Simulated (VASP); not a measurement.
The cell holds one CaF$_{2}$ (fluorite) (110) slab, with vacuum along c, ions free to move until forces fall under 0.03 eV/Å, no reconstruction beyond this cell, dipole correction on. Ionisation potential and electron affinity count from the cell's own band edges, surface states included.

Given:

```
CELL_PARAMETERS angstrom
      3.90356     0.00000     0.00000
      0.00000     5.52047     0.00000
      0.00000     0.00000    30.78038
ATOMIC_POSITIONS crystal
  Ca 0.00000 0.00000 0.28341
  Ca 0.50000 0.50000 0.33794
  Ca 0.00000 0.00000 0.40590
  Ca 0.50000 0.50000 0.46749
  Ca 0.00000 0.00000 0.53251
  Ca 0.50000 0.50000 0.59410
  Ca 0.00000 0.00000 0.66206
  Ca 0.50000 0.50000 0.71659
  F  0.50000 0.23707 0.27742
  F  0.00000 0.25153 0.34173
  F  0.00000 0.74847 0.34173
  F  0.50000 0.76293 0.27742
  F  0.50000 0.25037 0.40436
  F  0.00000 0.25003 0.46847
  F  0.00000 0.74997 0.46847
  F  0.50000 0.74963 0.40436
  F  0.50000 0.24997 0.53153
  F  0.00000 0.24963 0.59564
  F  0.00000 0.75037 0.59564
  F  0.50000 0.75003 0.53153
  F  0.50000 0.24847 0.65827
  F  0.00000 0.26293 0.72258
  F  0.00000 0.73707 0.72258
  F  0.50000 0.75153 0.65827
```

All values below come from PBE GGA, VASP's PBE PAW potentials (set 64) (plane waves; VASP 6.6.1). Run with 450 eV cut-off, 5×4×1 Γ-centred mesh, Gaussian smearing of 0.050 eV, potentials Ca_sv F.

Slab and bulk use different k-meshes, so the surface energy is good to a few per cent at best.

- surface energy: 0.60 J/m²
- ionisation potential: 6.74 eV
- electron affinity: 1.04 eV
- band gap (on the k-mesh): 5.69 eV

The cell is a thin slab with vacuum, built from CaF2 (fluorite): (110) face.
